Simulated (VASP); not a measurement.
# Li2Pd (P-3m1) in VASP: a series of runs

The runs below take Li2Pd through relaxation of cell and atoms, with PBEsol.

Program: VASP 6.6.1. These are calculated values, not measurements. Logs are shortened: lines on timing, memory, paths and dates and some standing lists are left out, and cuts for length are marked.

## Step 1: The cell of the first run

The structure is trigonal, space group P-3m1 (No. 164). The conventional cell has a = 2.787 Å, b = 2.787 Å, c = 6.657 Å, α = 90.00°, β = 90.00°, γ = 120.00°. Pd (site symmetry -3m) has 6 Li at 2.58 Å and 6 Pd at 2.79 Å within 3.4 Å. Li (site symmetry 3m) has 3 Pd at 2.58 Å and 9 Li at 2.79 to 3.07 Å within 3.4 Å.

## Step 2: Relaxation of cell and atoms, PBEsol

Contents of INCAR:

```
ALGO = Normal
EDIFF = 1E-6
EDIFFG = -0.03
ENCUT = 600
GGA = PS
IBRION = 2
ISIF = 3
ISMEAR = -1
LASPH = T
LCHARG = F
LREAL = F
LWAVE = F
NELM = 80
NSW = 80
PREC = Accurate
SIGMA = 0.1
```

Contents of KPOINTS:

```
k-points
0
Gamma
  8 8 3
```

Contents of POSCAR:

```
Li2Pd
1.0
    2.7871992758      0.0000000000      0.0000000000
   -1.3935996379      2.4137853783      0.0000000000
    0.0000000000      0.0000000000      6.6571107271
Pd Li
1 2
Direct
    0.0000000000      0.0000000000      0.0000000000
    0.3333333333      0.6666666667      0.3033240325
    0.6666666667      0.3333333333      0.6966759675
```

Potentials or basis: VASP PAW PBE potentials, release 64 (Pd, Li_sv).

Launch:

```
$ cat potpaw_PBE.64/Pd/POTCAR potpaw_PBE.64/Li_sv/POTCAR > POTCAR
$ mpirun -np 1 vasp_std > vasp.out
```

OUTCAR:

```text
EDIFF = 1E-6
   EDIFFG = -0.03
   ENCUT = 600
   GGA = PS
   IBRION = 2
   ISIF = 3
   ISMEAR = -1
   LASPH = T
   LREAL = F
   NELM = 80
   NSW = 80
   PREC = Accurate

 ion  position               nearest neighbor table
   1  0.000  0.000  0.000-   2 2.58   3 2.58   3 2.58   2 2.58   3 2.58   2 2.58
   2  0.333  0.667  0.303-   1 2.58   1 2.58   1 2.58
   3  0.667  0.333  0.697-   1 2.58   1 2.58   1 2.58

  LATTYP: Found a hexagonal cell.
 ALAT       =     2.7871992758
 C/A-ratio  =     2.3884588321

  Lattice vectors:

 A1 = (   2.7871992758,   0.0000000000,   0.0000000000)
 A2 = (  -1.3935996379,   2.4137853783,   0.0000000000)
 A3 = (   0.0000000000,   0.0000000000,   6.6571107271)

Analysis of symmetry for initial positions (statically):
=====================================================================
 Subroutine PRICEL returns:
 Original cell was already a primitive cell.

 Routine SETGRP: Setting up the symmetry group for a
 hexagonal supercell.

 Subroutine GETGRP returns: Found 12 space group operations
 (whereof 12 operations were pure point group operations)
 out of a pool of 24 trial point group operations.

The static configuration has the point symmetry D_3d.

Analysis of symmetry for dynamics (positions and initial velocities):
=====================================================================
 Subroutine PRICEL returns:
 Original cell was already a primitive cell.

 Routine SETGRP: Setting up the symmetry group for a
 hexagonal supercell.

 Subroutine GETGRP returns: Found 12 space group operations
 (whereof 12 operations were pure point group operations)
 out of a pool of 24 trial point group operations.

The dynamic configuration has the point symmetry D_3d.

 Subroutine INISYM returns: Found 12 space group operations
 (whereof 12 operations are pure point group operations),
 and found     1 'primitive' translations

----------------------------------------------------------------------------------------

                                     Primitive cell

  volume of cell :      44.7870

  direct lattice vectors                    reciprocal lattice vectors
     2.787199276  0.000000000  0.000000000     0.358783101  0.207143520  0.000000000
    -1.393599638  2.413785378  0.000000000     0.000000000  0.414287040  0.000000000
     0.000000000  0.000000000  6.657110727     0.000000000  0.000000000  0.150215317

  length of vectors
     2.787199276  2.787199276  6.657110727     0.414287040  0.414287040  0.150215317

  position of ions in fractional coordinates (direct lattice)
     0.000000000  0.000000000  0.000000000
     0.333333333  0.666666667  0.303324033
     0.666666667  0.333333333  0.696675967

  ion indices of the primitive-cell ions
   primitive index   ion index
                 1           1
                 2           2
                 3           3

----------------------------------------------------------------------------------------

 KPOINTS: k-points

Automatic generation of k-mesh.
 Grid dimensions read from file:
 generate k-points for:    8    8    3

 Generating k-lattice:

  Cartesian coordinates                     Fractional coordinates (reciprocal lattice)
     0.044847888  0.025892940  0.000000000     0.125000000  0.000000000  0.000000000
     0.000000000  0.051785880  0.000000000     0.000000000  0.125000000  0.000000000
     0.000000000  0.000000000  0.050071772     0.000000000  0.000000000  0.333333333

  Length of vectors
     0.051785880  0.051785880  0.050071772

  Shift w.r.t. Gamma in fractional coordinates (k-lattice)
     0.000000000  0.000000000  0.000000000

 Subroutine IBZKPT returns following result:
 ===========================================

 Found     25 irreducible k-points:

 Following reciprocal coordinates:
            Coordinates               Weight
  0.000000  0.000000  0.000000      1.000000
  0.125000 -0.000000  0.000000      6.000000
  0.250000 -0.000000  0.000000      6.000000
  0.375000 -0.000000  0.000000      6.000000
  0.500000 -0.000000  0.000000      3.000000
  0.125000  0.125000  0.000000      6.000000
[... 16 lines left out ...]
 -0.125000  0.500000  0.333333     12.000000
  0.250000  0.250000  0.333333     12.000000
   k-points           NKPTS =     25   k-points in BZ     NKDIM =     25   number of bands    NBANDS=     12
   number of dos      NEDOS =    301   number of ions     NIONS =      3
   total plane-waves  NPLWV =  31104
   dimension x,y,z NGX =    24 NGY =   24 NGZ =   54
   dimension x,y,z NGXF=    48 NGYF=   48 NGZF=  108
   ions per type =               1   2
   NGX,Y,Z   is equivalent  to a cutoff of  14.32, 14.32, 13.49 a.u.
   NGXF,Y,Z  is equivalent  to a cutoff of  28.63, 28.63, 26.97 a.u.
 SYSTEM =  unknown system
   PREC   = accura    normal or accurate (medium, high low for compatibility)
   ISTART =      0    job   : 0-new  1-cont  2-samecut
   ICHARG =      2    charge: 1-file 2-atom 10-const
   ISPIN  =      1    spin polarized calculation?
   LNONCOLLINEAR =      F non collinear calculations
   LSORBIT =      F    spin-orbit coupling
   LASPH  =      T    aspherical Exc in radial PAW
   ENCUT  =  600.0 eV  44.10 Ry    6.64 a.u.   5.57  5.57 13.30*2*pi/ulx,y,z
   NELM   =     80;   NELMIN=  2; NELMDL= -5     # of ELM steps
   EDIFF  = 0.1E-05   stopping-criterion for ELM
   LREAL  =      F    real-space projection
   EDIFFG = -.3E-01   stopping-criterion for IOM
   NSW    =     80    number of steps for IOM
   IBRION =      2    ionic relax: 0-MD 1-quasi-New 2-CG
   NFREE  =      1    steps in history (QN), initial steepest desc. (CG)
   ISIF   =      3    stress and relaxation
   ISYM   =      2    0-nonsym 1-usesym 2-fastsym
   POTIM  = 0.5000    time-step for ionic-motion
   TEBEG  =    0.0;   TEEND  =   0.0 temperature during run
   PSTRESS=    0.0 pullay stress
   NELECT =      16.0000    total number of electrons
   NUPDOWN=      -1.0000    fix difference up-down
   EMIN   =  10.00;   EMAX   =-10.00  energy-range for DOS
   EFERMI =   0.00;   METHOD = LEGACY
   ISMEAR =    -1;   SIGMA  =   0.10  broadening in eV -4-tet -1-fermi 0-gaus
   EFERMI_NEDOS =   21; number of points for ismear=-14 and -15
   IALGO  =     38    algorithm
   IMIX   =      4    mixing-type and parameters
     AMIX     =   0.40;   BMIX     =  1.00
     AMIX_MAG =   1.60;   BMIX_MAG =  1.00
  volume/ion in A,a.u.               =      14.93       100.75
  Fermi-wavevector in a.u.,A,eV,Ry     =   1.161620  2.195143 18.359165  1.349361
  Thomas-Fermi vector in A             =   2.298190
   LORBIT       =      0    0 simple, 1 ext, 2 COOP (PROOUT), +10 PAW based schemes
   GGA     = PS    functional components
   LHFCALC =     F    Hartree Fock is set to
   AEXX    =    0.0000 exact exchange contribution
   IVDW    =     0    specifies the selected vdW correction
   LEPSILON=     F    determine dielectric tensor
   LRPA    =     F    only Hartree local field effects (RPA)
 conjugate gradient relaxation of ions
 non-spin polarized calculation
  energy-cutoff  :      600.00
  volume of cell :       44.79
 maximum number of plane-waves:      1539
 NGX is ok and might be reduce to    24
   NGX = 11   NGY = 11   NGZ = 27

--------------------------------------- Ionic step        1  -------------------------------------------

 number of electron      16.0000007 magnetization

 Free energy of the ion-electron system (eV)
  ---------------------------------------------------
  ext. energy  EPLUGINS =         0.00000000
  ---------------------------------------------------
  free energy    TOTEN  =       -10.70639072 eV

  energy without entropy =      -10.66795230  energy(sigma->0) =      -10.68717151

------------------------ aborting loop because EDIFF is reached ----------------------------------------

  FORCE on cell =-STRESS in cart. coord.  units (eV):
  Direction    XX          YY          ZZ          XY          YZ          ZX
  --------------------------------------------------------------------------------------
  -------------------------------------------------------------------------------------
  Total        0.0697183      0.0697183     -0.0448521      0.0000000      0.0000000      0.0000000
  in kB        2.4940500      2.4940500     -1.6045057      0.0000000      0.0000000      0.0000000
  external PRESSURE =       1.1278648 kB  Pullay stress =       0.0000000 kB
[... 96 lines left out ...]
  energy  without entropy=      -10.6699355525  energy(sigma->0) =      -10.68883816

--------------------------------------- Ionic step        4  -------------------------------------------

 number of electron      16.0000001 magnetization

 Free energy of the ion-electron system (eV)
  ---------------------------------------------------
  ext. energy  EPLUGINS =         0.00000000
  ---------------------------------------------------
  free energy    TOTEN  =       -10.70782891 eV

  energy without entropy =      -10.67023643  energy(sigma->0) =      -10.68903267

 E-fermi :   4.0907     XC(G=0):  -9.5618

 val. band max:        4.0683134219   @ k =   0.1250  -0.0000   0.0000
 cond. band min:       4.2000767871   @ k =   0.0000   0.3750   0.3333
 fundamental gap:      0.1317633652
 Fermi energy:         4.0906943239

 k-point     1 :       0.0000    0.0000    0.0000
  band No.  band energies     occupation
      1     -41.1901      2.00000
      2     -41.1804      2.00000
      3      -1.5962      2.00000
      4       0.3064      2.00000
      5       1.6220      2.00000
      6       1.6220      2.00000
      7       2.5340      2.00000
      8       2.9593      1.99998
      9       2.9593      1.99998
     10       3.0394      1.99995
     11      11.0797      0.00000
     12      14.9080      0.00000
[... 331 lines left out ...]
 k-point    24 :       0.2500    0.2500    0.3333
  band No.  band energies     occupation
      1     -41.1514      2.00000
      2     -41.1484      2.00000
      3       0.6881      2.00000
      4       0.7911      2.00000
      5       1.5927      2.00000
      6       1.6705      2.00000
      7       1.8876      2.00000
      8       4.7758      0.00211
      9       5.8011      0.00000
     10       8.7508      0.00000
     11       9.6175      0.00000
     12      10.1660      0.00000

 [... further k-points ...]

------------------------ aborting loop because EDIFF is reached ----------------------------------------

  FORCE on cell =-STRESS in cart. coord.  units (eV):
  Direction    XX          YY          ZZ          XY          YZ          ZX
  --------------------------------------------------------------------------------------
  -------------------------------------------------------------------------------------
  Total       -0.0519195     -0.0519195      0.0790886      0.0000000      0.0000000      0.0000000
  in kB       -1.8455668     -1.8455668      2.8113390      0.0000000      0.0000000      0.0000000
  external PRESSURE =      -0.2932649 kB  Pullay stress =       0.0000000 kB
[... 18 lines left out ...]
  FREE ENERGIE OF THE ION-ELECTRON SYSTEM (eV)
  ---------------------------------------------------
  free  energy   TOTEN  =       -10.7078289060 eV

  energy  without entropy=      -10.6702364319  energy(sigma->0) =      -10.68903267

 reached required accuracy - stopping structural energy minimisation
```

Run time: 26 s. Hardware: 1 thread of Intel Xeon Platinum 8488C (Sapphire Rapids), shared host; peak memory 0.19 GiB.

Results:

```
Free energy                           : -10.7078 eV
Relaxed volume                        : 15.02 Å³/atom
Relaxed cell                          : a = 2.800 Å, b = 2.800 Å, c = 6.637 Å, α = 90.00°, β = 90.00°, γ = 120.00°
Space group after relaxing (to 0.1 Å) : P-3m1 (No. 164)
Energy gained by relaxing             : 0.5 meV/atom
Ionic steps                           : 4
Pressure after relaxing               : 0.0 GPa
Largest force after relaxing          : 0.025 eV/Å
Band gap on the k mesh                : zero (bands 8 and 9 overlap by 3.84 eV)
```

Forces on the atoms (eV/Å):
```
Pd   0.000  0.000  0.000
Li   0.000  0.000 -0.025
Li   0.000  0.000  0.025
```

The path:
```
step  energy change (eV)  largest force (eV/Å)  pressure (GPa)  volume (Å³)
   1              0.0000                0.0714            0.11        44.79
   2             -0.0006                0.0605            0.10        44.86
   3             -0.0014                0.0368            0.02        45.00
   4             -0.0014                0.0249           -0.03        45.07
```

Final structure:
```yaml
crystal:
  lattice:
    - [2.80031, 0.00000, 0.00000]
    - [-1.40015, 2.42514, 0.00000]
    - [0.00000, 0.00000, 6.63697]
  atoms:
    - { symbol: Pd, position: [0.00000, 0.00000, 0.00000] }
    - { symbol: Li, position: [0.33333, 0.66667, 0.30115] }
    - { symbol: Li, position: [0.66667, 0.33333, 0.69885] }
```

Caveat: the cutoff is under 1.25 times the usual one of these potentials, so pressure, stress and relaxed cells hold a basis-set (Pulay) error; the PAW data sets were made with another functional, which shifts forces and pressure a little.

## Step 3: Relaxation of cell and atoms, PBEsol

This run uses another cell than the first one, of 16.90 Å³/atom.

Contents of INCAR:

```
PREC = Accurate
ENCUT = 600
EDIFF = 1E-7
ISMEAR = -1
SIGMA = 0.1
LREAL = F
LASPH = T
NELM = 100
ALGO = Normal
ISIF = 3
LWAVE = F
LCHARG = F
GGA = PS
IBRION = 2
NSW = 80
EDIFFG = -0.03
```

Contents of KPOINTS:

```
Automatic mesh
0
Gamma
  7 7 4
```

Contents of POSCAR:

```
Li2Pd
1.0
    3.3200000000      0.0000000000      0.0000000000
   -1.6600000000      2.8752043406      0.0000000000
    0.0000000000      0.0000000000      5.3120000000
Pd Li
1 2
Direct
    0.0000000000      0.0000000000      0.0000000000
    0.3333333333      0.6666666667      0.2500000000
    0.6666666667      0.3333333333      0.7500000000
```

Potentials or basis: VASP PAW PBE potentials, release 64 (Pd, Li_sv).

Launch:

```
$ cat potpaw_PBE.64/Pd/POTCAR potpaw_PBE.64/Li_sv/POTCAR > POTCAR
$ mpirun -np 1 vasp_std > vasp.out
```

Run time: 85 s. Hardware: 1 thread of Intel Xeon Platinum 8488C (Sapphire Rapids), shared host; peak memory 0.2 GiB.

The run converged. Its results:

| Quantity | Value |
| --- | --- |
| Free energy | -10.6497 eV |
| Relaxed volume | 14.71 Å³/atom |
| Relaxed cell | a = 2.794 Å, b = 2.794 Å, c = 6.525 Å, α = 90.00°, β = 90.00°, γ = 120.00° |
| Space group after relaxing (to 0.1 Å) | P-3m1 (No. 164) |
| Energy gained by relaxing | 278.9 meV/atom |
| Ionic steps | 8 |
| Pressure after relaxing | 0.0 GPa |
| Largest force after relaxing | 0.018 eV/Å |
| Band gap on the k mesh | zero (bands 8 and 9 overlap by 3.14 eV) |

Forces on the atoms (eV/Å):
```
Pd   0.000  0.000  0.000
Li   0.000  0.000 -0.018
Li   0.000  0.000  0.018
```

Stress tensor (GPa, compression positive):
```
-0.06  0.00  0.00
 0.00 -0.06  0.00
 0.00  0.00  0.13
```

Step by step:
| step | energy change (eV) | largest force (eV/Å) | pressure (GPa) | volume (Å³) |
| --- | --- | --- | --- | --- |
| 1 | 0.0000 | 1.0992 | 2.65 | 50.71 |
| 2 | -0.1694 | 0.6592 | -0.43 | 52.76 |
| 3 | -0.2601 | 0.1785 | -3.43 | 55.32 |
| 4 | -0.2641 | 0.0832 | -4.03 | 55.94 |
| 5 | -0.4321 | 0.0676 | -3.95 | 53.15 |
| 6 | -0.8357 | 0.0134 | -0.39 | 44.45 |
| 7 | -0.8343 | 0.0258 | 0.69 | 43.58 |
| 8 | -0.8367 | 0.0180 | 0.00 | 44.12 |

Final structure:
```xyz
3
Lattice="2.7942 0.0000 0.0000 -1.3971 2.4199 0.0000 0.0000 0.0000 6.5248" Properties=species:S:1:pos:R:3 pbc="T T T"
Pd    0.0000    0.0000    0.0000
Li    0.0000    1.6133    1.9965
Li    1.3971    0.8066    4.5283
```

Levels at points of the mesh, in eV from the Fermi level:
```csv
k point,band 4,band 5,band 6,band 7,band 8,band 9,band 10,band 11,band 12
"(0.00, 0.00, 0.00)",-3.87,-2.65,-2.65,-1.50,-1.26,-1.26,-1.03,7.51,11.09
"(0.00, 0.00, 0.50)",-3.46,-3.06,-2.65,-2.65,-1.26,-1.26,0.77,5.49,15.27
```

Caveat: the cutoff is under 1.25 times the usual one of these potentials, so pressure, stress and relaxed cells hold a basis-set (Pulay) error; a cell axis changed by over 15 % at a fixed basis, so the end point is rough; the PAW data sets were made with another functional, which shifts forces and pressure a little.

The gap in the log of VASP goes by the Fermi energy; the results here count the filled bands.